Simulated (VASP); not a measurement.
# AlC62 (a cell with a defect) in VASP: a series of runs

AlC62 (a cell with a defect) is run at these levels: HSE06; tasks: single point.

Everything below comes from runs of VASP 6.6.1. Logs are shortened: lines on timing, memory, paths and dates and some standing lists are left out, and cuts for length are marked.

## 1. The cell of the first run

The cell holds a defect, 63 atoms: a = 7.108 Å, b = 7.108 Å, c = 7.108 Å, α = 90.00°, β = 90.00°, γ = 90.00°.

## 2. Single point, HSE06, collinear spin

Contents of POSCAR:

```
AlC62
1.0
    7.1076060000      0.0000000000      0.0000000000
    0.0000000000      7.1076060000      0.0000000000
    0.0000000000      0.0000000000      7.1076060000
C Al
62 1
Direct
    0.0004908428     -0.0000858846     -0.0012735238
   -0.0016584835      0.2487641289      0.2467503368
    0.2493409362     -0.0022352351      0.2467503941
    0.2516316460      0.2510548644     -0.0030662106
    0.1256484157      0.1250715908      0.1221096753
    0.1221456643      0.3731073236      0.3706715833
    0.3736841294      0.1215689215      0.3706716246
    0.3751651292      0.3745883158      0.1236524547
   -0.0004420639     -0.0010186855      0.4991971886
    0.0022835296      0.2510548644      0.7475856730
    0.2516317180      0.0017068170      0.7475856010
    0.2434240399      0.2428472290      0.4857079027
    0.1272883228      0.1267116101      0.6211756690
    0.1272881989      0.3774648236      0.8719291201
    0.3780416500      0.1267116101      0.8719289962
   -0.0004420575      0.4994433763     -0.0003406235
   -0.0022838757      0.7485985592      0.2500419629
    0.2462778908      0.5005626837      0.2465392759
    0.2493409702      0.7518901346      0.0008758199
    0.1223568735      0.6249059026      0.1227350426
    0.1223567979      0.8759055336      0.3737345985
    0.3613140883      0.6308228517      0.3678177475
    0.3748034589      0.8746890130      0.1239516914
   -0.0007415268      0.4990816751      0.4995588123
   -0.0016585009      0.7518901346      0.7498763488
    0.2434238784      0.5129325186      0.7557934406
    0.2462778508      0.7521013006      0.4980778142
    0.1221455444      0.6279689567      0.6255331507
    0.1256483810      0.8765308883      0.8735689380
    0.3736841683      0.6279689567      0.8770717746
    0.3751651501      0.8749881424      0.6240521689
    0.5000201304     -0.0010186855     -0.0003406171
    0.5011395108      0.2457011274      0.2465393817
    0.7491753203     -0.0028605671      0.2500419987
    0.7524669822      0.2487641289      0.0008758025
    0.6254827798      0.1217800969      0.1227351191
    0.6313995021      0.3607373835      0.3678178169
    0.8764821999      0.1217800969      0.3737345392
    0.8752657060      0.3742267329      0.1239516130
    0.4996585232     -0.0013182369      0.4995587958
    0.5135094164      0.2428472290      0.7557932791
    0.7524669249     -0.0022352351      0.7498763829
    0.7526779373      0.2457011274      0.4980778083
    0.6285456944      0.1215689215      0.6255331896
    0.6285457357      0.3731073236      0.8770716547
    0.8771076437      0.1250715908      0.8735689033
    0.8755648643      0.3745883158      0.6240521898
    0.4996585067      0.4990816751     -0.0000411542
    0.4967820667      0.7469585352      0.2516820848
    0.7475350531      0.4962052497      0.2516822660
    0.7491753561      0.7485985592      0.0015011947
    0.6231919062      0.6226151341      0.1266773111
    0.6231919665      0.8719633658      0.3760253525
    0.8725400079      0.6226151341      0.3760254128
    0.8743329034      0.8737561927      0.1248844156
    0.5011395048      0.7521013006      0.7529394682
    0.7526780431      0.5005626837      0.7529394282
    0.7475352342      0.7469585352      0.5024352523
    0.6313995715      0.6308228517      0.6379032308
    0.6254827205      0.8759055336      0.8768605211
    0.8764822764      0.6249059026      0.8768604456
    0.8752656276      0.8746890130      0.6244138602
    0.4374125023      0.4368359628      0.5618048167
```

Contents of INCAR.step1:

```
ALGO = Normal
EDIFF = 1E-5
ENCUT = 520
GGA = PE
ISIF = 2
ISMEAR = -1
ISPIN = 2
LASPH = True
LCHARG = False
LORBIT = 11
LREAL = Auto
LUSENCCL = False
LWAVE = True
MAGMOM = 0 0.01 0.01 0 0 0.01 0.01 0 0.02 0 0 0.12 0 0 0 0.02 0 0.01 0.01 0.01 0.01 0.12 0.02 0 0.01 0.12 0.01 0.01 0 0.01 0 0.02 0.01 0 0.01 0.01 0.12 0.01 0.02 0 0.12 0.01 0.01 0.01 0.01 0 0 0 0 0 0 0 0 0 0 0.01 0.01 0 0.12 0.01 0.01 0.02 0.05
NBANDS = 166
NELECT = 252.0
NELM = 150
NUPDOWN = 2.0
PREC = Accurate
SIGMA = 0.01
```

Contents of INCAR.step2:

```
ALGO = Normal
EDIFF = 1E-6
ENCUT = 520
GGA = PE
HFSCREEN = 0.2079
ISIF = 2
ISMEAR = -1
ISPIN = 2
ISTART = 1
LASPH = True
LCHARG = False
LHFCALC = True
LORBIT = 11
LREAL = Auto
LUSENCCL = False
LWAVE = False
MAGMOM = 0 0.01 0.01 0 0 0.01 0.01 0 0.02 0 0 0.12 0 0 0 0.02 0 0.01 0.01 0.01 0.01 0.12 0.02 0 0.01 0.12 0.01 0.01 0 0.01 0 0.02 0.01 0 0.01 0.01 0.12 0.01 0.02 0 0.12 0.01 0.01 0.01 0.01 0 0 0 0 0 0 0 0 0 0 0.01 0.01 0 0.12 0.01 0.01 0.02 0.05
NBANDS = 166
NELECT = 252.0
NELM = 150
NUPDOWN = 2.0
PREC = Accurate
PRECFOCK = Fast
SIGMA = 0.01
```

Contents of KPOINTS:

```
k-points
0
Gamma
  1 1 1
```

Potentials or basis: VASP PAW PBE potentials, release 64 (C, Al).

Command:

```
$ cat potpaw_PBE.64/C/POTCAR potpaw_PBE.64/Al/POTCAR > POTCAR
$ cp INCAR.step1 INCAR
$ mpirun -np 1 vasp_gam > vasp.out
$ cp INCAR.step2 INCAR
$ mpirun -np 1 vasp_gam > vasp.out
```

OUTCAR:

```text
EDIFF = 1E-6
   ENCUT = 520
   GGA = PE
   HFSCREEN = 0.2079
   ISIF = 2
   ISMEAR = -1
   ISPIN = 2
   ISTART = 1
   LASPH = True
   LHFCALC = True
   LORBIT = 11
   LREAL = Auto
   NELECT = 252.0
   NELM = 150
   NUPDOWN = 2.0
   PREC = Accurate
   PRECFOCK = Fast

 ion  position               nearest neighbor table
   1  0.000  1.000  0.999-  46 1.53   5 1.53  29 1.53  55 1.55
   2  0.998  0.249  0.247-  39 1.52   6 1.53   5 1.54  38 1.54
   3  0.249  0.998  0.247-  23 1.52   7 1.53   5 1.54  21 1.54
   4  0.252  0.251  0.997-   8 1.53  15 1.54  14 1.54   5 1.55
   5  0.126  0.125  0.122-   1 1.53   3 1.54   2 1.54   4 1.55
   6  0.122  0.373  0.371-  12 1.51   2 1.53  18 1.54  24 1.55  63 2.66
   7  0.374  0.122  0.371-  12 1.51   3 1.53  33 1.54  40 1.55  63 2.66
   8  0.375  0.375  0.124-  48 1.53   4 1.53  18 1.55  33 1.55
   9  1.000  0.999  0.499-  38 1.52  21 1.52  62 1.53  13 1.55
  10  0.002  0.251  0.748-  47 1.53  13 1.54  14 1.54  46 1.55
  11  0.252  0.002  0.748-  31 1.53  13 1.54  15 1.54  29 1.55
  12  0.243  0.243  0.486-   7 1.51   6 1.51  13 1.51  63 2.02
  13  0.127  0.127  0.621-  12 1.51  10 1.54  11 1.54   9 1.55
  14  0.127  0.377  0.872-  26 1.51  10 1.54   4 1.54  16 1.55
  15  0.378  0.127  0.872-  41 1.51   4 1.54  11 1.54  32 1.55
  16  1.000  0.499  1.000-  61 1.52  20 1.52  39 1.53  14 1.55
  17  0.998  0.749  0.250-  55 1.53  21 1.54  20 1.54  54 1.55
[... 30 lines left out ...]
  48  0.500  0.499  1.000-   8 1.53  52 1.53  30 1.55  45 1.55
  49  0.497  0.747  0.252-  22 1.51  53 1.54  52 1.54  23 1.55
  50  0.748  0.496  0.252-  37 1.51  54 1.54  52 1.54  39 1.55
  51  0.749  0.749  0.002-  55 1.53  60 1.54  61 1.54  52 1.55
  52  0.623  0.623  0.127-  48 1.53  50 1.54  49 1.54  51 1.55
  53  0.623  0.872  0.376-  40 1.53  49 1.54  58 1.54  34 1.55
  54  0.873  0.623  0.376-  24 1.53  50 1.54  58 1.54  17 1.55
  55  0.874  0.874  0.125-  17 1.53  51 1.53  34 1.53   1 1.55
  56  0.501  0.752  0.753-  59 1.51  60 1.53  30 1.54  31 1.55  63 2.66
  57  0.753  0.501  0.753-  59 1.51  61 1.53  45 1.54  47 1.55  63 2.66
  58  0.748  0.747  0.502-  59 1.51  53 1.54  54 1.54  62 1.55
  59  0.631  0.631  0.638-  56 1.51  57 1.51  58 1.51  63 2.02
  60  0.625  0.876  0.877-  32 1.52  56 1.53  51 1.54  42 1.54
  61  0.876  0.625  0.877-  16 1.52  57 1.53  51 1.54  25 1.54
  62  0.875  0.875  0.624-  42 1.52  25 1.52   9 1.53  58 1.55
  63  0.437  0.437  0.562-  22 2.02  59 2.02  37 2.02  26 2.02  12 2.02  41 2.02  27 2.66  56 2.66
                            18 2.66  57 2.66  43 2.66  33 2.66  30 2.66  28 2.66   6 2.66  45 2.66

  LATTYP: Found a simple cubic cell.
 ALAT       =     7.1076060000

  Lattice vectors:

 A1 = (   7.1076060000,   0.0000000000,   0.0000000000)
 A2 = (   0.0000000000,   7.1076060000,   0.0000000000)
 A3 = (   0.0000000000,   0.0000000000,   7.1076060000)

Analysis of symmetry for initial positions (statically):
=====================================================================
 Subroutine PRICEL returns:
 Original cell was already a primitive cell.

 Routine SETGRP: Setting up the symmetry group for a
 simple cubic supercell.

 Subroutine GETGRP returns: Found 12 space group operations
 (whereof  1 operations were pure point group operations)
 out of a pool of 48 trial point group operations.

The static configuration has the point symmetry C_1 .
 The point group associated with its full space group is D_3d.

Analysis of symmetry for dynamics (positions and initial velocities):
=====================================================================
 Subroutine PRICEL returns:
 Original cell was already a primitive cell.

 Routine SETGRP: Setting up the symmetry group for a
 simple cubic supercell.

 Subroutine GETGRP returns: Found 12 space group operations
 (whereof  1 operations were pure point group operations)
 out of a pool of 48 trial point group operations.

[... 227 lines left out ...]
   EMIN   =  10.00;   EMAX   =-10.00  energy-range for DOS
   EFERMI =   0.00;   METHOD = LEGACY
   ISMEAR =    -1;   SIGMA  =   0.01  broadening in eV -4-tet -1-fermi 0-gaus
   EFERMI_NEDOS =   21; number of points for ismear=-14 and -15
   IALGO  =     38    algorithm
   IMIX   =      1    mixing-type and parameters
     AMIX     =   0.40;   BMIX     =  1.00
     AMIX_MAG =   1.60;   BMIX_MAG =  1.00
  volume/ion in A,a.u.               =       5.70        38.46
  Fermi-wavevector in a.u.,A,eV,Ry     =   1.454850  2.749269 28.797950  2.116590
  Thomas-Fermi vector in A             =   2.571953
   LORBIT       =     11    0 simple, 1 ext, 2 COOP (PROOUT), +10 PAW based schemes
   GGA     = PE    functional components
   LHFCALC =     T    Hartree Fock is set to
   PRECFOCK=fast      Normal, Fast or Accurate (Low or Medium for compatibility)
   ENCUT4O =  -1.0   cutoff for four orbital integrals eV
   NKREDX  =     1    reduce k-point grid by
   NKREDY  =     1    reduce k-point grid by
   NKREDZ  =     1    reduce k-point grid by
   AEXX    =    0.2500 exact exchange contribution
   HFSCREEN=    0.2079 screening length (either q_TF or 0.3 A-1)
   HFSCREENC=   0.2079 screening length for correlation (either q_TF or 0.3 A-1)
   ENCUTFOCK=  -1.0 apply spherical cutoff to Coloumb kernel
   IVDW    =     0    specifies the selected vdW correction
   LEPSILON=     F    determine dielectric tensor
   LRPA    =     F    only Hartree local field effects (RPA)
 spin polarized calculation
  energy-cutoff  :      520.00
  volume of cell :      359.06
 maximum number of plane-waves:      4886
 NGX is ok and might be reduce to    54
  NGX = 28; NGY = 28; NGZ = 28

 number of electron     252.0000001 magnetization       2.0000000

 Free energy of the ion-electron system (eV)
  ---------------------------------------------------
  ext. energy  EPLUGINS =         0.00000000
  ---------------------------------------------------
  free energy    TOTEN  =      -635.77157171 eV

  energy without entropy =     -635.77157171  energy(sigma->0) =     -635.77157171

 E-fermi :   9.8595     XC(G=0): -10.8302

 val. band max:       10.4334921181   @ k =   0.0000   0.0000   0.0000
 cond. band min:      11.8666166086   @ k =   0.0000   0.0000   0.0000
 fundamental gap:      1.4331244905
 Fermi energy:        10.7571936074

 spin component 1

 k-point     1 :       0.0000    0.0000    0.0000
  band No.  band energies     occupation
      1     -14.4396      1.00000
      2     -12.0782      1.00000
      3     -12.0782      1.00000
      4     -12.0694      1.00000
      5     -12.0694      1.00000
      6     -11.7811      1.00000
[... 130 lines left out ...]
    137      15.5383      0.00000
    138      15.5383      0.00000
 Fermi energy:         9.8595465594

 spin component 2

 k-point     1 :       0.0000    0.0000    0.0000
  band No.  band energies     occupation
      1     -14.4002      1.00000
      2     -12.0361      1.00000
      3     -12.0361      1.00000
      4     -12.0224      1.00000
      5     -12.0224      1.00000
      6     -11.7505      1.00000
[... 130 lines left out ...]
    137      15.5749      0.00000
    138      15.5749      0.00000
 [bands above 138 left out]

------------------------ aborting loop because EDIFF is reached ----------------------------------------

  FORCE on cell =-STRESS in cart. coord.  units (eV):
  Direction    XX          YY          ZZ          XY          YZ          ZX
  --------------------------------------------------------------------------------------
  -------------------------------------------------------------------------------------
  Total       25.1588889     25.1588889     25.1588889    -12.3297206     12.3297206     12.3297206
  in kB      112.2618008    112.2618008    112.2618008    -55.0166043     55.0166043     55.0166043
  external PRESSURE =     112.2618008 kB  Pullay stress =       0.0000000 kB

 VOLUME and BASIS-vectors are now :
 -----------------------------------------------------------------------------
  energy-cutoff  :      520.00
  volume of cell :      359.06
      direct lattice vectors                 reciprocal lattice vectors
     7.107606000  0.000000000  0.000000000     0.140694349  0.000000000  0.000000000
     0.000000000  7.107606000  0.000000000     0.000000000  0.140694349  0.000000000
     0.000000000  0.000000000  7.107606000     0.000000000  0.000000000  0.140694349

 POSITION                                       TOTAL-FORCE (eV/Angst)
 -----------------------------------------------------------------------------------
      0.00349      7.10700      7.09855        -0.037196     -0.037196      0.037196
      7.09582      1.76812      1.75380        -0.067407     -0.044122      0.064818
      1.77222      7.09172      1.75380        -0.044122     -0.067407      0.064818
      1.78850      1.78440      7.08581         0.000246      0.000246      0.061622
      0.89306      0.88896      0.86791         0.049647      0.049647     -0.004826
      0.86816      2.65190      2.63459         0.083911      0.006372     -0.065811
[... 55 lines left out ...]
      6.22104      6.21694      4.43809         0.127617      0.127617      0.034771
      3.10896      3.10486      3.99309         0.000000      0.000000     -0.000000
 -----------------------------------------------------------------------------------
    total drift:                                0.001730      0.001740     -0.001556

  FREE ENERGIE OF THE ION-ELECTRON SYSTEM (eV)
  ---------------------------------------------------
  free  energy   TOTEN  =      -635.7715717143 eV

  energy  without entropy=     -635.7715717143  energy(sigma->0) =     -635.77157171

 total charge

# of ion       s       p       d       tot
------------------------------------------
    1        0.833   1.769   0.000   2.603
    2        0.836   1.776   0.000   2.613
    3        0.836   1.776   0.000   2.613
    4        0.831   1.763   0.000   2.594
    5        0.832   1.766   0.000   2.597
    6        0.834   1.773   0.000   2.606
[... 55 lines left out ...]
   62        0.839   1.776   0.000   2.615
   63        0.461   0.569   0.000   1.030
--------------------------------------------------
tot         52.193 110.414   0.000 162.606

 magnetization (x)

# of ion       s       p       d       tot
------------------------------------------
    1        0.000   0.005   0.000   0.005
    2        0.001   0.016   0.000   0.017
    3        0.001   0.016   0.000   0.017
    4        0.000   0.005   0.000   0.005
    5       -0.000   0.002   0.000   0.002
    6       -0.000   0.007   0.000   0.007
[... 55 lines left out ...]
   62        0.002   0.019   0.000   0.020
   63       -0.015  -0.023   0.000  -0.038
--------------------------------------------------
tot          0.086   1.294   0.000   1.379
```

Wall time 11 min (1 × NVIDIA H100 80GB with 1 thread of AMD EPYC 7R13 (Zen 3), shared host); peak memory 1.4 GiB.

What came out:

```yaml
Free_energy: -635.7716 eV
Largest_force: 0.248 eV/Å
Net_moment: 2.00 μB per cell
Site_moments: C +0.01, +0.02, +0.00, +0.16, -0.00 (each value once); Al -0.04 μB
Valence_electrons_inside_the_program's_atomic_spheres: C 2.60, 2.61, 2.59, 2.62, 2.63 (each value once); Al 1.03
```

Forces in eV/Å, atoms in the order of the input:
```
C   -0.037 -0.037  0.037
C   -0.067 -0.044  0.065
C   -0.044 -0.067  0.065
C    0.000  0.000  0.062
C    0.050  0.050 -0.005
C    0.084  0.006 -0.066
C    0.006  0.084 -0.066
C   -0.023 -0.023 -0.045
C   -0.128 -0.128 -0.035
C   -0.062  0.000  0.000
C    0.000 -0.062  0.000
C    0.103  0.103 -0.149
C    0.173  0.173  0.038
C    0.173 -0.038 -0.173
C   -0.038  0.173 -0.173
C   -0.128  0.035  0.128
C   -0.005 -0.050  0.050
C   -0.066 -0.006  0.084
C   -0.044 -0.065  0.067
C    0.065  0.044 -0.067
C    0.065  0.067 -0.044
C   -0.149 -0.103  0.103
C   -0.035  0.128 -0.128
C   -0.045  0.023 -0.023
C   -0.067 -0.065  0.044
C    0.103  0.149 -0.103
C   -0.066 -0.084  0.006
C    0.084  0.066 -0.006
C    0.050  0.005 -0.050
C    0.006  0.066 -0.084
C   -0.023  0.045  0.023
C    0.035 -0.128  0.128
C   -0.006 -0.066  0.084
C   -0.050 -0.005  0.050
C   -0.065 -0.044  0.067
C    0.044  0.065 -0.067
C   -0.103 -0.149  0.103
C    0.067  0.065 -0.044
C    0.128 -0.035 -0.128
C    0.023 -0.045 -0.023
C    0.149  0.103 -0.103
C   -0.065 -0.067  0.044
C   -0.084 -0.066  0.006
C    0.066  0.084 -0.006
C    0.066  0.006 -0.084
C    0.005  0.050 -0.050
C    0.045 -0.023  0.023
C    0.023  0.023  0.045
C    0.038 -0.173  0.173
C   -0.173  0.038  0.173
C   -0.050 -0.050  0.005
C    0.000  0.000 -0.062
C    0.000  0.062  0.000
C    0.062  0.000  0.000
C    0.037  0.037 -0.037
C   -0.006 -0.084  0.066
C   -0.084 -0.006  0.066
C   -0.173 -0.173 -0.038
C   -0.103 -0.103  0.149
C    0.044  0.067 -0.065
C    0.067  0.044 -0.065
C    0.128  0.128  0.035
Al   0.000  0.000  0.000
```

Caveat: the k points lie up to 0.88 Å⁻¹ apart, too coarse for converged energies, forces and pressures; the cell carries a net charge on a neutralising background, which shifts energy and pressure; the cell is charged against a uniform background, so pressure and absolute levels hang on convention; the PAW data sets were made with another functional, which shifts forces and pressure a little; the total moment is fixed, so each spin has its own Fermi level and the state may be an excited one.

(Part 1 of 2 ends here.)
